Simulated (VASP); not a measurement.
Data:

```
Mg5Ti
1.0
    5.06586     0.00000     0.00000
    0.00000     1.53816     8.17020
    0.00000    -1.53816     8.17020
Mg Ti
5 1
Direct
  0.50000   0.00013   0.00013
  0.50000   0.67006   0.67006
  0.50000   0.32783   0.32783
  0.00000   0.88492   0.88492
  0.00000   0.56150   0.56150
  0.00000   0.22224   0.22224
```

The numbers are results of PBEsol GGA, VASP's PBE PAW potentials (set 64) (plane waves; VASP), not measurements. Numerical set-up: 400 eV cut-off, 7×11×11 Γ-centred mesh, tetrahedra with Blöchl corrections, potentials Mg Ti_sv.

The run has a spin-polarised start.

Task: Predict the cell moment, energy per atom (σ→0), band gap (on the k-mesh) with the smallest direct gap where there is one.

Result: 
```
Item                                                        Result
------------------------  ----------------------------------------
band gap (on the k-mesh)  none (metal, semimetal or under 0.01 eV)
cell moment                                                1.57 μB
energy per atom (σ→0)                               -2699 meV/atom
```

Task: Give the moment on each site (PAW-sphere projection).

Result: 
| site | moment (μB) |
|---|---|
| Mg1 | 0.01 |
| Mg2 | 0.01 |
| Mg3 | 0.01 |
| Mg4 | 0.01 |
| Mg5 | 0.00 |
| Ti6 | 0.99 |

The absolute energy has meaning only against runs of the same code, potentials and settings.

The structure comes from a computed database's Mg5Ti entry (Amm2); how it stands against other phases isn't given here. It was relaxed first.
